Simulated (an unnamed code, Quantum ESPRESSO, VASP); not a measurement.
**Code comparison for Sr2H3I (P-3m1, 6 atoms in the cell)**

Self-consistent single point.

```
CELL_PARAMETERS angstrom
      4.24273     0.00000     0.00000
     -2.12136     3.67431     0.00000
      0.00000     0.00000     7.68275
ATOMIC_POSITIONS crystal
  Sr 0.66667 0.33333 0.67866
  Sr 0.33333 0.66667 0.32134
  H  0.00000 0.00000 0.50000
  H  0.66667 0.33333 0.35725
  H  0.33333 0.66667 0.64275
  I  0.00000 0.00000 0.00000
```

All programs got the same cell, k-point mesh and kind of occupations (in the unnamed code's words: kpoints.mp_grid.grid = 6 6 3; scf.occupations.method = fermi_dirac; scf.occupations.width = 0.0015 Ry); potentials, basis and cutoffs are each program's usual ones.

| code | model | pressure (GPa) | largest force (eV/Å) | gap on the mesh (eV) | cutoff |
|---|---|---|---|---|---|
| Quantum ESPRESSO | PBEsol, PseudoDojo standard norm-conserving (PBESOL) pseudopotentials | -1.77 | 0.024 | 2.022 | 75 Ry |
| unnamed code | PBEsol, default PAW files made with PBE | -1.80 | 0.023 | 2.021 | default |
| VASP | PBEsol, VASP's PBE PAW potentials (set 64) | -2.17 | 0.021 | 1.984 | 300 eV |

Gaps are read on the mesh. Another mesh or the band path gives a smaller gap, so these values are not converged in the mesh.

The spread over the programs that give each value: pressure within 0.40 GPa; largest force within 0.003 eV/Å, though on different atoms (Sr in VASP, H in the other two), so the forces atom by atom agree less well: on Sr, VASP gives 0.021 eV/Å and the other two 0.001 eV/Å; gap on the mesh within 0.038 eV.

The starting cell comes from a database of computed structures (which also holds hypothetical and non-ambient phases and stackings), without a prior relaxation at this level. On the unnamed code's run: Spin-orbit coupling is off. Another mesh or the band path of this cell gives a smaller gap, so this value is not converged in the mesh.

**Question.** Why do the programs differ, and what cannot be compared?

**Answer.** Differences of this kind can come from the potentials, where these differ, and from what each basis and cutoff leave unconverged. The valence holds different numbers of electrons (Quantum ESPRESSO 30, the unnamed code 40, VASP 30). The zero of total energies and Fermi levels follows the potentials and each program's conventions, so they are not compared here. The unnamed code's pressure is given at a fixed set of plane waves, as the other plane-wave codes print theirs; with its correction for the finite basis it is -1.75 GPa. The unnamed code's smearing width was typed in Ry to four decimals, so it matches the others to a few per cent.

VASP's run is marked for a possible Pulay error in its stress at this cutoff; no cutoff test was made.

Left out of this page: ABINIT, GPAW, CP2K, FLEUR and SIESTA (not drawn, or without a comparable value).

Keys are those of the unnamed code.
